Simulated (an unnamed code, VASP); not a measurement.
## WO2 in two plane-wave programs

One calculation is typed for both programs; each brings its own data sets. How far apart do they land? The cell is taken from a series of runs on this material, whose earlier steps may have relaxed, scaled, displaced or heated it; both programs get it as it stands.

Program: the unnamed code. Level of theory: plane waves, with VASP 6.6.1 beside it; LDA. Results are calculated unless marked as measured.

## 1. The structure

The cell holds 3 atoms: 1 W and 2 O. Its edges and angles: a = 2.793 Å, b = 2.793 Å, c = 28.700 Å, α = 90.0°, β = 90.0°, γ = 120.0°. Vacuum lies along c.

## 2. The unnamed code: zone-centre phonons, LDA, pair 1

The unnamed code runs on its PAW soft_1 files.

Second derivatives magnify differences that forces hide, and they need a tight electronic threshold.

input.yaml

```yaml
crystal:
  lattice:
    - [2.7927259918, 0.0, 0.0]
    - [-1.3963629959, 2.4185716547, 0.0]
    - [0.0, 0.0, 28.7]
  atoms:
    - { symbol: W, position: [0.3333333333, 0.6666666667, 0.3484320557] }
    - { symbol: O, position: [0.6666666667, 0.3333333333, 0.3908042388] }
    - { symbol: O, position: [0.6666666667, 0.3333333333, 0.3060598727] }
  periodic: [true, true, false]
kpoints:
  mp_grid: { grid: [12, 12, 1] }
hamiltonian:
  xc: lda
  pseudopotentials: { kind: paw, paw: { folder: soft_1 }, xc_functional: pbe }
scf:
  occupations: { method: fixed }
output:
  eigenvalues: true
phonons:
  method: dfpt
```

The run is started by

```
> dft run input.yaml --threads 4 --pin off --max-ram 16384MiB --backend cpu --events-out ev --progress --plain --runs-dir out
```

Numbers of over 12 decimals in the logs are rounded to 6 here.

The log of the run:

```text
Warning: crystal.symmetry: narrowed to the stabiliser of the run's FFT grids — unitary ops 12 → 6. A phonons.method: dfpt run fills in the rows of the dynamical matrix that it does not solve by its symmetry operations, which is exact only for operations that map its FFT grids onto themselves: filled in by any other, the frequencies could depend on the order in which like atoms are typed, or, by more than the grids' own error, on where the crystal sits among the grids' points. Excluded: 6 operations. The run can therefore solve more perturbations, solve them on more k-points, or both, and cost more. [rest of the remark cut]
Engine: dft, aarch64-unknown-linux-gnu
Pseudopotentials: kind: paw
Pseudopotential: W, paw, valence charge 14, recommended cutoff 420 eV (normal), soft_1/W.paw
Pseudopotential: O, paw, valence charge 6, recommended cutoff 420 eV (normal), soft_1/O.paw
Functional definition: SPW92
  exchange = slater_x
  correlation = pw_c
Crystal: 3 atoms, lattice volume = 193.852 Å³
Basis set: ecut = 420 eV, 3827 PW (Γ), exchange–correlation on 40×40×384 points (8 copies of the dense FFT grid, shifted against one another)
Bands: 17, of which v1, the nominal top of the filled ones, is band 13 counted from 1 (12 counted from 0)
Symmetry: 12 space group operations
k-points: 43 of 144 (irreducible under 2 space group operations, time reversal used)
Non-local potential: W, projectors of the file, l = 0: 3, l = 1: 2, l = 2: 2, l = 3: 1
Non-local potential: O, projectors of the file, l = 0: 2, l = 1: 2, l = 2: 1
PAW form: soft (Blöchl's): semilocal exchange-correlation on the pseudo side does not see the compensation charge
PAW frozen core: W, regenerated for the run's functional, and the local potential with it (the file was generated under x = pbe(κ = 0.804, μ = 0.219515), c = pbe(β = 0.066725))
PAW frozen core: O, regenerated for the run's functional, and the local potential with it (the file was generated under x = pbe(κ = 0.804, μ = 0.219515), c = pbe(β = 0.066725))
PAW one-centre angular grid: W, 590 points (default); XC on 64 Gauss nodes
PAW one-centre angular grid: O, 110 points (default); XC on 64 Gauss nodes
Initial density: superposition of atomic densities (neutral atoms: chi_scale 0, normalization atom)
Initial wavefunctions: pseudopotential atomic-orbital guess
Functional: x = slater, c = lda
SCF iter   1: F=—  HF=-11244.330778 eV  |F-HF|=—  |Δ(HF+E_count)|=         —  Δρ=6.69e-2  dr2=9.05e0  ethr=3.10e-3  ⟨swp⟩=7.7  Hψ=5113  notcnv=0  defer=69
preconditioner: auto → none  [insulator: Δε(μ)=1.953 eV  Ē_g=13.581 eV  n_scr=16 (ndim 8)  ℏωp=11.3 eV  f_vac=0.801  ε∞_Penn≈1.7]
SCF iter   2: F=—  HF=-11244.488722 eV  |F-HF|=—  |Δ(HF+E_count)|=   1.58e-1  Δρ=7.66e-2  dr2=1.25e1  ethr=3.10e-3  ⟨swp⟩=6.7  Hψ=3486  notcnv=0  defer=65
SCF iter   3: F=—  HF=-11242.192674 eV  |F-HF|=—  |Δ(HF+E_count)|=    2.30e0  Δρ=1.29e-2  dr2=1.07e-1  ethr=3.10e-3  ⟨swp⟩=5.8  Hψ=2787  notcnv=0  defer=59
SCF iter   4: F=—  HF=-11242.170616 eV  |F-HF|=—  |Δ(HF+E_count)|=   2.21e-2  Δρ=5.09e-3  dr2=2.72e-2  ethr=4.11e-4  ⟨swp⟩=4.0  Hψ=1988  notcnv=0  defer=83
SCF iter   5: F=—  HF=-11242.164959 eV  |F-HF|=—  |Δ(HF+E_count)|=   5.66e-3  Δρ=8.78e-4  dr2=1.81e-3  ethr=1.05e-4  ⟨swp⟩=4.0  Hψ=1572  notcnv=0  defer=86
SCF iter   6: F=—  HF=-11242.164685 eV  |F-HF|=—  |Δ(HF+E_count)|=   2.73e-4  Δρ=2.81e-4  dr2=8.40e-5  ethr=6.95e-6  ⟨swp⟩=3.6  Hψ=1765  notcnv=0  defer=86
SCF iter   7: F=—  HF=-11242.164663 eV  |F-HF|=—  |Δ(HF+E_count)|=   2.22e-5  Δρ=3.91e-5  dr2=1.22e-6  ethr=3.23e-7  ⟨swp⟩=4.0  Hψ=1831  notcnv=0  defer=84
SCF iter   8: F=—  HF=-11242.164765 eV  |F-HF|=—  |Δ(HF+E_count)|=   1.02e-4  Δρ=9.37e-6  dr2=6.85e-8  ethr=4.70e-9  ⟨swp⟩=3.9  Hψ=1768  notcnv=0  defer=84
SCF iter   9: F=—  HF=-11242.164765 eV  |F-HF|=—  |Δ(HF+E_count)|=   3.09e-8  Δρ=2.64e-6  dr2=4.74e-9  ethr=2.64e-10  ⟨swp⟩=3.2  Hψ=1497  notcnv=0  defer=84
SCF iter  10: F=—  HF=-11242.164765 eV  |F-HF|=—  |Δ(HF+E_count)|=   2.42e-9  Δρ=4.58e-7  dr2=1.87e-10  ethr=1.82e-11  ⟨swp⟩=3.6  Hψ=1736  notcnv=0  defer=84
SCF iter  11: F=-11242.164765 eV  HF=-11242.164765 eV  |F-HF|=3.09e-11  |Δ(HF+E_count)|=  1.82e-12  Δρ=9.52e-8  dr2=1.44e-11  ethr=1.00e-12  ⟨swp⟩=20.3  Hψ=7749  notcnv=0
SCF 1 converged in 11 iterations: F = -11242.164765 eV  dr2 = 1.44e-11
  greatest PAW one-centre occupation: 0.999 electrons in one spin orbital (limit 2), on the W atom at site 0 (counted from 0), in its partial waves of l = 0
DFPT response loops at Γ: preconditioner auto → none (the input reference at scf.mixing.eps_inf says where Resta's filter doesn't serve); β = 0.50; Broyden in place of MSR1
SCF converged after 11 iterations
Free energy (F): -11242.164765 eV
Harris-Foulkes:  -11242.164765 eV  (|F-HF|=3.09e-11)
Internal energy: -11242.164765 eV  (E = F + TS)
E sigma→0 (E₀):  -11242.164765 eV
Fermi energy:    -6.552356 eV
--- Per-component energies (eV) ---
  E_band       = -712.296699
  E_kinetic    = 758.305151
  E_local      = -56351.858609  (includes V_loc(G=0)·N_el)
  E_nonlocal   = 88.618965
  E_hartree    = 27729.930547
  E_xc         = -406.496588
  E_vxc        = -412.264881  (∫ρ·V_xc dr)
  E_paw        = -8627.172413  (= ΣΔE_a)
  E_vpaw       = -254.960242  (= ΣTr[D̂ρ^β])
  E_aug_tail   = 0.001754  (compensation charges beyond the density's cutoff)
  E_ewald      = 25566.029335
  E_core_change = 0.477092  (= ΣΔE_core)
  E_smearing   = -0.000000  (= −TS)
  E_closure    = 0.000000  (closes the sum)
  Σ components = -11242.164765   (vs F -11242.164765, Δ=0.00e0)
--- Band table (eV; the first three rows and the last of 43) ---
  k-point 0: bands = [... 9 lower, -11.2803, -11.2803, -10.2750, -6.5524, -4.5582, -4.5582, -3.5561, -3.5561]
  k-point 1: bands = [... 9 lower, -11.5737, -11.4254, -10.0855, -6.7967, -4.5264, -4.4244, -3.6821, -3.3540]
  k-point 2: bands = [... 9 lower, -12.0896, -11.7891, -9.9084, -7.4771, -4.3976, -4.0628, -3.7767, -2.8387]
  k-point 42: bands = [... 9 lower, -11.7494, -11.5323, -10.1391, -8.8029, -4.1700, -2.4331, -2.2797, -1.3772]
--- Phonons (Γ-DFPT): 6 representative perturbations + reference, on 43 of 144 k-points (Σ response iterations 28) ---
  ASR residual: 1.427e-4 → 0.000e0 eV/Å²; symmetrization residual: 6.456e-6 eV/Å²
  The last average, over the group as it would stand without the narrowing to the FFT grids, took up to 4.328e-7 eV/Å² of the zone centre's force constants
  ASR residual per site (eV/Å²): 3.30e-5 1.43e-4 1.42e-4
  Γ frequencies (cm⁻¹): 0.00 0.00 0.00 501.96 501.96 510.50 510.50 721.22 729.40
  non-analytic LO–TO correction: not included (Born effective charges unavailable; polar crystals: no LO–TO splitting at Γ)
```

Wall time 23 s (4 threads of Arm Neoverse V2, shared host); peak memory 0.73 GiB.

Reading the cycles: dr2 is the Hartree energy of the density residual (eV), the measure of convergence; HF is the Harris–Foulkes estimate of the energy, which meets the free energy F at convergence.

[end of part 1 of 3]

[Lines on the potential files, build, host, timing and source positions are cut from VASP's logs without a mark.]

[Logs are printed without paths, hosts, clocks, repeated set-up lines and the standing remarks that a program may print on its own settings, such as how far it seeks lower states.]

[Hosts, paths, dates, database ids (printed as entryN), source tags and the programs' standing remarks are cut or masked in the printed files.]

[VASP runs that did not converge can be left out without a line of their own.]
